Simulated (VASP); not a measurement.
InP (zinc blende), at 1.04 of the tabulated volume:

```
InP
1.0
    0.00000     2.97362     2.97362
    2.97362     0.00000     2.97362
    2.97362     2.97362     0.00000
In P
1 1
Direct
  0.00000   0.00000   0.00000
  0.25000   0.25000   0.25000
```

The lowest empty band near Γ, direction [111], from mBJ (TB09) with spin-orbit coupling in VASP (PAW); its two spin partners are averaged. The gap over the points computed is 1.40 eV, and the next band on that side lies 3.02 eV away at the edge.

Settings: 400 eV cut-off, 9×9×9 Γ-centred mesh, Gaussian smearing of 0.050 eV, potentials In_d P.

```json
[
 {"distance from the edge in k (1/Å)": "0.012", "distance in energy (meV)": "5.0"},
 {"distance from the edge in k (1/Å)": "0.018", "distance in energy (meV)": "11.3"},
 {"distance from the edge in k (1/Å)": "0.025", "distance in energy (meV)": "21.5"},
 {"distance from the edge in k (1/Å)": "0.035", "distance in energy (meV)": "41.4"},
 {"distance from the edge in k (1/Å)": "0.050", "distance in energy (meV)": "81.4"},
 {"distance from the edge in k (1/Å)": "0.070", "distance in energy (meV)": "149.7"}
]
```

**Question.** Fit E(1 + αE) = ħ²k²/2m* (ħ²/2m0 = 3.810 eV Å²) and predict the row at 0.095 1/Å.

**Answer.** Least squares on the energies gives the electron mass m* = 0.108 m0 and α = 1.03 per eV, and so 252.6 meV. The run gave 250.8 meV, -1.8 meV from the fit. So light an electron mass at Γ tends to grow with the gap.

Left out are points under 3 meV from the edge, since the levels carry 0.1 meV, and points farther than half the way to the next band.

The compound is InP in the zinc blende structure. The cell was not relaxed at this level.
